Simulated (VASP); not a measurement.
Data:

```yaml
crystal:
  lattice:
    - [0.00000, 2.73569, 2.73569]
    - [2.73569, 0.00000, 2.73569]
    - [2.73569, 2.73569, 0.00000]
  atoms:
    - { symbol: Ho, position: [0.00000, 0.00000, 0.00000] }
    - { symbol: S, position: [0.50000, 0.50000, 0.50000] }
```

Level of theory: PBEsol GGA, VASP's PBE PAW potentials (set 64) (plane waves; VASP). Numerical set-up: 300 eV cut-off, 7×7×7 Γ-centred mesh, Gaussian smearing of 0.10 eV, potentials Ho S.

The run has a spin-polarised start. Other spin orders were not tried in this run.

Give the spin-up energies of bands 6 to 18 at the high-symmetry points, in eV from the Fermi level.

```tsv
band	Γ	X	U	L	W
6	-3.86	-4.91	-5.16	-6.75	-5.07
7	-3.86	-3.94	-4.80	-4.72	-4.64
8	-3.86	-3.94	-4.29	-4.72	-4.64
9	-3.17	-3.09	-3.10	-3.15	-3.08
10	-2.26	-3.08	-3.07	-3.08	-3.08
11	-2.26	-2.84	-3.07	-3.08	-3.08
12	-2.26	-2.84	-3.02	-3.05	-3.06
13	-1.96	-2.34	-2.35	-2.36	-2.34
14	-1.96	-2.05	-2.32	-2.36	-2.34
15	-1.96	-2.05	-2.19	-2.26	-2.20
16	0.72	-1.62	0.31	2.95	1.86
17	0.72	3.07	4.20	3.83	1.86
18	0.72	3.42	4.31	4.16	3.52
```

Give the spin-down energies of bands 6 to 18 at the high-symmetry points, in eV from the Fermi level.

| band | Γ | X | U | L | W |
|---|---|---|---|---|---|
| 6 | -3.13 | -4.83 | -5.11 | -6.75 | -5.03 |
| 7 | -3.13 | -3.64 | -4.73 | -4.69 | -4.57 |
| 8 | -3.13 | -3.64 | -4.18 | -4.69 | -4.57 |
| 9 | -0.43 | -1.61 | -0.70 | -0.58 | -0.58 |
| 10 | -0.43 | -0.54 | -0.55 | -0.58 | -0.58 |
| 11 | -0.43 | -0.39 | -0.41 | -0.42 | -0.41 |
| 12 | 0.34 | -0.39 | -0.07 | -0.04 | 0.03 |
| 13 | 0.59 | 0.11 | 0.08 | 0.14 | 0.04 |
| 14 | 0.59 | 0.32 | 0.19 | 0.14 | 0.16 |
| 15 | 0.59 | 0.32 | 0.56 | 0.52 | 0.57 |
| 16 | 0.82 | 0.57 | 0.76 | 3.15 | 2.10 |
| 17 | 0.82 | 3.41 | 4.42 | 4.01 | 2.10 |
| 18 | 0.82 | 3.56 | 4.59 | 4.44 | 3.78 |

It has no gap at this level: it comes out as a metal or semimetal.

The structure comes from a computed database's HoS entry (Fm-3m); how it stands against other phases isn't given here. The cell was not relaxed at this level.
